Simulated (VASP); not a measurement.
A run of VASP 6.6.1 is set up as follows.

The input INCAR:

```
  PREC = Accurate
  ENCUT = 520
  EDIFF = 1E-6
  ISMEAR = 0
  SIGMA = 0.1
  LREAL = False
  LASPH = True
  NELM = 100
  ALGO = Normal
  ISIF = 2
  LWAVE = False
  LCHARG = False
  LDIPOL = True
  IDIPOL = 3
  DIPOL = 0.5 0.5 0.500
  GGA = PE
  IVDW = 12
  NBANDS = 20
```

File KPOINTS:

```
Automatic mesh
0
Gamma
  6 6 1
```

Contents of POSCAR:

```
WSeS
1.0
    3.5375667200      0.0000000000      0.0000000000
   -1.7687833600      3.0636226471      0.0000000000
    0.0000000000      0.0000000000     32.0000000000
W S Se
1 1 1
Direct
    0.0000000000      0.0000000000      0.5000000000
    0.3333333333      0.6666666667      0.5518928864
    0.3333333333      0.6666666667      0.4481071136
```

Potentials or basis: VASP PAW PBE potentials, release 64 (W_sv, S, Se).

The run is started by

```bash
$ cat potpaw_PBE.64/W_sv/POTCAR potpaw_PBE.64/S/POTCAR potpaw_PBE.64/Se/POTCAR > POTCAR
$ mpirun -np 1 vasp_std > vasp.out
```

Q: Estimate the largest force.

A: 2.634 eV/Å.

Q: Predict the band gap on the k mesh.

A: 0.86 eV, indirect (least direct gap 1.06 eV).

Q: What does it give for the dispersion energy per atom?

A: -0.264 eV.

Forces on the atoms (eV/Å):
```
W    0.000  0.000  1.633
S    0.000  0.000 -2.634
Se   0.000  0.000  1.001
```

Caveat: spin-orbit coupling is left out, which moves the levels of the heavy elements.

The PBE+D3(BJ) single point behind this (3 atoms in its input) took 60 s of wall time on one MPI rank of AMD EPYC 9R45 (Zen 5). The host was shared, so the time is rough.
